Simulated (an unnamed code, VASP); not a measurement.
# Cross-check of Ge2P4W (WGe2P4, 2 layers, AA') between VASP and the unnamed code

Aim: how closely do two programs agree when they are given the same cell, functional and k mesh? Of the first pair: The structure shown is the start of the unnamed-code relaxation below; VASP solves that cell, so the two are compared at the walk's first step.

Program: the unnamed code. Level of theory: plane waves, with VASP 6.6.1 beside it; PBE with D3(BJ). Results are calculated unless marked as measured.

### Step 1. The structure

The cell holds 14 atoms: 8 P, 4 Ge and 2 W. Cell: a = 3.580 Å, b = 3.580 Å, c = 72.396 Å, α = 90.0°, β = 90.0°, γ = 120.0°. Vacuum lies along c.

As a file:

```cif
data_structure
_symmetry_space_group_name_H-M 'P 1'
_symmetry_Int_Tables_number 1
_cell_length_a 3.5800
_cell_length_b 3.5800
_cell_length_c 72.3964
_cell_angle_alpha 90.000
_cell_angle_beta 90.000
_cell_angle_gamma 120.000
_cell_volume 803.55
loop_
_atom_site_label
_atom_site_type_symbol
_atom_site_fract_x
_atom_site_fract_y
_atom_site_fract_z
_atom_site_occupancy
P1 P 0.00000 0.00000 0.35706 1
P2 P 0.33333 0.66667 0.39786 1
P3 P 0.33333 0.66667 0.43710 1
P4 P 0.00000 0.00000 0.47790 1
P5 P 0.33333 0.66667 0.52210 1
P6 P 0.00000 0.00000 0.56290 1
P7 P 0.00000 0.00000 0.60214 1
P8 P 0.33333 0.66667 0.64294 1
Ge9 Ge 0.33333 0.66667 0.36747 1
Ge10 Ge 0.33333 0.66667 0.46749 1
Ge11 Ge 0.00000 0.00000 0.53251 1
Ge12 Ge 0.00000 0.00000 0.63253 1
W13 W 0.00000 0.00000 0.41748 1
W14 W 0.33333 0.66667 0.58252 1
```

### Step 2. The unnamed code: relaxation, PBE with D3(BJ)

The unnamed code runs on its default PAW (the set named soft_2) files.

The two programs are compared at the cell with which this relaxation starts, whose forces are those of its first step.

The input, input.yaml:

```yaml
crystal:
  lattice:
    - [3.58, 0.0, 0.0]
    - [-1.79, 3.1003709455, 0.0]
    - [0.0, 0.0, 72.3964326008]
  atoms:
    - { symbol: P, position: [0.0, 0.0, 0.3570617926] }
    - { symbol: Ge, position: [0.3333333333, 0.6666666667, 0.367470721] }
    - { symbol: P, position: [0.3333333333, 0.6666666667, 0.3978589587] }
    - { symbol: W, position: [0.0, 0.0, 0.417480628] }
    - { symbol: P, position: [0.3333333333, 0.6666666667, 0.4371022974] }
    - { symbol: Ge, position: [0.3333333333, 0.6666666667, 0.4674905351] }
    - { symbol: P, position: [0.0, 0.0, 0.4778994635] }
    - { symbol: P, position: [0.3333333333, 0.6666666667, 0.5221005365] }
    - { symbol: Ge, position: [0.0, 0.0, 0.5325094649] }
    - { symbol: P, position: [0.0, 0.0, 0.5628977026] }
    - { symbol: W, position: [0.3333333333, 0.6666666667, 0.582519372] }
    - { symbol: P, position: [0.0, 0.0, 0.6021410413] }
    - { symbol: Ge, position: [0.0, 0.0, 0.632529279] }
    - { symbol: P, position: [0.3333333333, 0.6666666667, 0.6429382074] }
  periodic: [true, true, false]
kpoints:
  mp_grid: { grid: [9, 9, 1] }
hamiltonian:
  xc: pbe
  dispersion: d3bj
scf:
  occupations: { method: fermi_dirac, width: 0.05 }
  convergence: { dr2_threshold: 1.0e-09 }
relax:
  f_tol: 0.015
  max_steps: 90
  cell: {}
output:
  write_potential: true
  write_density: true
  volumetric_format: npy
```

The run is started by

```bash
$ dft run input.yaml --threads 4 --pin off --max-ram 6144MiB --backend cpu --events-out ev --progress --plain --runs-dir out
```

Numbers of over 12 decimals in the logs are rounded to 6 here.

The log of the run:

```text
Warning: relax.cell: scf.convergence.dr2_threshold = 1e-9 eV is looser than the 1.48577218065e-10 eV advised for a relaxation that steers and ends on the stress (1e-10 eV for each atom of the cell: 14, times the square of relax.cell.stress_2d_tol = 0.05 N/m over 30.7 Å (the atoms' height at the walk's start and 5 Å past either face), 1.629e-2 GPa, over a crystal's default 0.05). What an SCF threshold leaves in a stress goes as its square root, and in the free energy as the threshold itself, and one threshold admits the most on a small cell: [figures from the program's tests cut] Set scf.convergence.dr2_threshold to 1.48577218065e-10 eV or tighter. [rest of the remark cut]
Engine: dft, aarch64-unknown-linux-gnu
Pseudopotentials: kind: paw
Pseudopotential: P, paw, valence charge 5, recommended cutoff 420 eV (normal), P.paw
Pseudopotential: Ge, paw, valence charge 14, recommended cutoff 420 eV (normal), Ge.paw
Pseudopotential: W, paw, valence charge 14, recommended cutoff 420 eV (normal), W.paw
Functional definition: PBE
  parameter kappa = 0.804
  parameter beta = 0.066725
  exchange = pbe_x(kappa = kappa, mu = beta*pi^2/3)
  correlation = pbe_c(beta = beta)
Crystal: 14 atoms, lattice volume = 803.552 Å³
Basis set: ecut = 420 eV, 15439 PW (Γ), exchange–correlation on 48×48×972 points (8 copies of the dense FFT grid, shifted against one another)
Bands: 76, of which v1, the nominal top of the filled ones, is band 62 counted from 1 (61 counted from 0)
Symmetry: 12 space group operations
Space group: P-3m1 (ITA 164), of the structure as read, at distance tolerance 9.3e-5 Å
k-points: 12 of 81
Non-local potential: P, projectors of the file, l = 0: 2, l = 1: 2, l = 2: 2
Non-local potential: Ge, projectors of the file, l = 0: 2, l = 1: 2, l = 2: 3, l = 3: 1
Non-local potential: W, projectors of the file, l = 0: 3, l = 1: 2, l = 2: 2, l = 3: 1
PAW form: soft (Blöchl's): semilocal exchange-correlation on the pseudo side does not see the compensation charge
PAW one-centre angular grid: P, 110 points (default); XC on 64 Gauss nodes
PAW one-centre angular grid: Ge, 590 points (default); XC on 64 Gauss nodes
PAW one-centre angular grid: W, 590 points (default); XC on 64 Gauss nodes
Initial density: superposition of atomic densities (neutral atoms: chi_scale 0, normalization atom), corrected by the library's trained network
Initial wavefunctions: pseudopotential atomic-orbital guess
Functional: x = pbe(κ = 0.804, μ = 0.219515), c = pbe(β = 0.066725)
SCF iter   1: F=—  HF=-43999.277324 eV  |F-HF|=—  |Δ(HF+E_count)|=         —  Δρ=3.93e-3  dr2=1.53e0  ethr=1.77e-3  ⟨swp⟩=12.6  Hψ=5805  notcnv=0  defer=8
preconditioner: auto → LDOS  [insulator: Δε(μ)=0.187 eV  Ē_g=8.239 eV  σ=0.050 eV  W_gap=0.66  n_scr=46 (ndim 8)  ℏωp=10.8 eV  f_vac=0.662  D(μ)=0.65/eV (n_scr^D=8)  ε∞_Penn≈2.7  β→1.0]
SCF iter   2: F=—  HF=-44004.956118 eV  |F-HF|=—  |Δ(HF+E_count)|=    5.68e0  Δρ=2.95e-2  dr2=2.12e2  ethr=1.24e-3  ⟨swp⟩=7.9  Hψ=2501  notcnv=0  defer=53  recentre
SCF iter   3: F=—  HF=-43999.201525 eV  |F-HF|=—  |Δ(HF+E_count)|=    5.75e0  Δρ=2.72e-3  dr2=8.07e-1  ethr=1.24e-3  ⟨swp⟩=6.3  Hψ=2258  notcnv=0  defer=45
SCF iter   4: F=—  HF=-43999.134931 eV  |F-HF|=—  |Δ(HF+E_count)|=   6.66e-2  Δρ=1.43e-3  dr2=1.82e-1  ethr=6.51e-4  ⟨swp⟩=3.2  Hψ=1372  notcnv=0  defer=47
SCF iter   5: F=—  HF=-43999.117173 eV  |F-HF|=—  |Δ(HF+E_count)|=   1.78e-2  Δρ=5.87e-4  dr2=1.36e-2  ethr=1.47e-4  ⟨swp⟩=4.2  Hψ=1595  notcnv=0  defer=46
SCF iter   6: F=—  HF=-43999.115622 eV  |F-HF|=—  |Δ(HF+E_count)|=   1.55e-3  Δρ=3.41e-4  dr2=3.31e-3  ethr=1.10e-5  ⟨swp⟩=2.9  Hψ=1438  notcnv=0  defer=46
SCF iter   7: F=—  HF=-43999.115674 eV  |F-HF|=—  |Δ(HF+E_count)|=   5.23e-5  Δρ=2.01e-4  dr2=1.43e-3  ethr=2.67e-6  ⟨swp⟩=3.2  Hψ=1726  notcnv=0  defer=46
SCF iter   8: F=—  HF=-43999.115465 eV  |F-HF|=—  |Δ(HF+E_count)|=   2.09e-4  Δρ=8.38e-5  dr2=4.89e-4  ethr=1.16e-6  ⟨swp⟩=2.5  Hψ=1253  notcnv=0  defer=46
SCF iter   9: F=—  HF=-43999.115454 eV  |F-HF|=—  |Δ(HF+E_count)|=   1.16e-5  Δρ=4.86e-5  dr2=3.07e-4  ethr=3.94e-7  ⟨swp⟩=1.8  Hψ=1147  notcnv=0  defer=46
SCF iter  10: F=—  HF=-43999.115431 eV  |F-HF|=—  |Δ(HF+E_count)|=   2.28e-5  Δρ=2.15e-5  dr2=7.03e-6  ethr=2.48e-7  ⟨swp⟩=2.8  Hψ=1246  notcnv=0  defer=46
SCF iter  11: F=—  HF=-43999.115689 eV  |F-HF|=—  |Δ(HF+E_count)|=   2.58e-4  Δρ=7.17e-6  dr2=7.51e-7  ethr=5.67e-9  ⟨swp⟩=3.2  Hψ=1999  notcnv=0  defer=46
[...]
WARN: The output density's exchange-correlation potential varies sharply where the density is thin. Do not read a vacuum level from v_tot or v_xc, or from such a field of the output density. On a cell that repeats whose density bears no net charge and no dipole along the vacuum's axis use v_es (v_loc + v_h of the components); under efield.dipole_correction with no amplitude use v_es + v_field, which holds any externa [...]
SCF converged after 7 iterations
Free energy (F): -44001.905893 eV
Harris-Foulkes:  -44001.905893 eV  (|F-HF|=9.97e-10)
Internal energy: -44001.905060 eV  (E = F + TS)
E sigma→0 (E₀):  -44001.905477 eV
Entropy (-TS):   -0.000833 eV (-0.059 meV/atom)
Fermi energy:    -4.874760 eV
--- Per-component energies (eV) ---
  E_band       = -2753.357686
  E_kinetic    = 1914.630028
  E_local      = -1317993.566302  (includes V_loc(G=0)·N_el)
  E_nonlocal   = 1952.801622
  E_hartree    = 657083.481083
  E_xc         = -1330.011894
  E_vxc        = -1224.829291  (∫ρ·V_xc dr)
  E_paw        = -29763.791341  (= ΣΔE_a)
  E_vpaw       = -1569.348222  (= ΣTr[D̂ρ^β])
  E_aug_tail   = 0.001125  (compensation charges beyond the density's cutoff)
  E_ewald      = 644139.702441
  E_disp       = -5.151823  (pairwise vdW)
  E_smearing   = -0.000833  (= −TS)
  E_closure    = 0.000000  (closes the sum)
  Σ components = -44001.905893   (vs F -44001.905893, Δ=0.00e0)
--- Forces (eV/Å), atoms counted from 1 ---
  atom   1  P      0.00000000    -0.00000000     0.00634132
  atom   2  Ge     0.00000000     0.00000000    -0.00198806
  atom   3  P     -0.00000000    -0.00000000     0.00053122
  atom   4  W      0.00000000    -0.00000000    -0.00149651
  atom   5  P      0.00000000    -0.00000000    -0.00190619
  atom   6  Ge     0.00000000     0.00000000    -0.00043165
  atom   7  P      0.00000000    -0.00000000    -0.00409095
  atom   8  P      0.00000000     0.00000000     0.00409095
  atom   9  Ge     0.00000000     0.00000000     0.00043165
  atom  10  P      0.00000000     0.00000000     0.00190619
  atom  11  W      0.00000000     0.00000000     0.00149651
  atom  12  P     -0.00000000     0.00000000    -0.00053122
  atom  13  Ge     0.00000000     0.00000000     0.00198806
  atom  14  P      0.00000000     0.00000000    -0.00634132
  max |Σ_I F_I| component: 1.85e-17 eV/Å
--- 2D stress c σ (N/m, compression-positive) ---
        0.011255      -0.000000       0.000000
       -0.000000       0.011255       0.000000
        0.000000       0.000000       0.000000
  P = ½ c Tr σ = 0.0113 N/m
--- Band table (eV; the first three rows and the last of 12) ---
  k-point 0: bands = [... 58 lower, -5.6562, -5.6562, -5.5734, -5.0108, -2.4803, -2.4803, -2.4745, -2.4745, ... 10 higher]
  k-point 1: bands = [... 58 lower, -5.9885, -5.9559, -5.5483, -5.1983, -2.8894, -2.8141, -2.7831, -2.5495, ... 10 higher]
  k-point 2: bands = [... 58 lower, -6.5544, -6.2158, -5.9018, -5.8370, -3.5276, -3.2970, -3.2170, -2.9199, ... 10 higher]
  k-point 11: bands = [... 58 lower, -6.4307, -6.4307, -5.3829, -5.3603, -4.6728, -4.6728, -4.0294, -4.0294, ... 10 higher]
  the weakly bound empty levels are not read free of the cell's end (no_gap_told)
--- Relaxed structure (7 steps of the walk, 7 accepted, 1 SCFs on fresh bases) ---
  F+E_penalty+E_count = -44001.90589314 eV   max|allowed force component| = 6.341e-3 eV/Å   (the final SCF, on the basis selected at the relaxed cell)
  cell:  # Å, volume = 765.7538 Å³
    - [3.494787, 0, 0]
    - [-1.747393, 3.026574, 0]
    - [0, 0, 72.3964326008]
  atoms:
    - { symbol: P, position: [4.585790639197614e-18, -6.021735776390823e-17, 0.346263] }
    - { symbol: Ge, position: [0.333333, 0.666667, 0.361604] }
    - { symbol: P, position: [0.333333, 0.666667, 0.393655] }
    - { symbol: W, position: [7.293375694213112e-18, -5.4802187653877234e-17, 0.412948] }
    - { symbol: P, position: [0.333333, 0.666667, 0.432243] }
    - { symbol: Ge, position: [0.333333, 0.666667, 0.464264] }
    - { symbol: P, position: [9.982068714795136e-18, -4.9424801612713186e-17, 0.479589] }
    - { symbol: P, position: [0.333333, 0.666667, 0.520411] }
    - { symbol: Ge, position: [1.0645881274606165e-17, -4.809717649309113e-17, 0.535736] }
    - { symbol: P, position: [1.1351576222498378e-17, -4.66857865973067e-17, 0.567757] }
    - { symbol: W, position: [0.333333, 0.666667, 0.587052] }
    - { symbol: P, position: [1.1068240576662156e-17, -4.7252457888979145e-17, 0.606345] }
    - { symbol: Ge, position: [1.1786830031940116e-17, -4.5815278978423215e-17, 0.638396] }
    - { symbol: P, position: [0.333333, 0.666667, 0.653737] }
```

It took 2.8 min on 4 threads of Arm Neoverse V1, shared host; peak memory 2 GiB.

(Continued in part 2 of 2.)

[Lines on the potential files, build, host, timing and source positions are cut from VASP's logs without a mark.]

[Logs are printed without paths, hosts, clocks, repeated set-up lines and the standing remarks that a program may print on its own settings, such as how far it seeks lower states.]

[Hosts, paths, dates, database ids (printed as entryN), source tags and the programs' standing remarks are cut or masked in the printed files.]

[VASP runs that did not converge can be left out without a line of their own.]
